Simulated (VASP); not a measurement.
OSZICAR of a VASP run on CsI (space group Pm-3m):

OSZICAR:
```
       N       E                     dE             d eps       ncg     rms          rms(c)
DAV:   1     0.757319721615E+02    0.75732E+02   -0.47535E+03   240   0.729E+02
DAV:   2     0.802799463829E-01   -0.75652E+02   -0.69419E+02   356   0.142E+02
DAV:   3    -0.550345425327E+01   -0.55837E+01   -0.55734E+01   296   0.450E+01
DAV:   4    -0.556611505073E+01   -0.62661E-01   -0.62646E-01   272   0.625E+00
DAV:   5    -0.556673138080E+01   -0.61633E-03   -0.61632E-03   304   0.584E-01    0.159E+00
DAV:   6    -0.544713530549E+01    0.11960E+00   -0.16111E-01   256   0.191E+00    0.121E+00
DAV:   7    -0.542247002348E+01    0.24665E-01   -0.13899E-01   272   0.182E+00    0.602E-01
DAV:   8    -0.542588847767E+01   -0.34185E-02   -0.97983E-03   264   0.630E-01    0.831E-02
DAV:   9    -0.542624658132E+01   -0.35810E-03   -0.84253E-04   272   0.191E-01    0.736E-02
DAV:  10    -0.542634597204E+01   -0.99391E-04   -0.14856E-04   268   0.799E-02    0.143E-02
DAV:  11    -0.542634209914E+01    0.38729E-05   -0.43914E-05   284   0.319E-02    0.602E-03
DAV:  12    -0.542634249965E+01   -0.40051E-06   -0.39082E-06   260   0.134E-02
   1 F= -.54263425E+01 E0= -.54263425E+01  d E =-.173663E-12
```

### Question
Which electronic solver shows in the log?

### Answer
It is blocked Davidson (ALGO = Normal, or the opening steps of other solvers). The INCAR had ALGO = Normal.

### Question
Can the final energy be trusted as converged?

### Answer
The calculation finished and met its thresholds. It stopped with EDIFF = 1E-6, NELM = 100 (PBE GGA, plane waves, VASP's PBE PAW potentials (set 64)).

The structure is a typed CsI crystal (Pm-3m). The cell was not relaxed at this level.
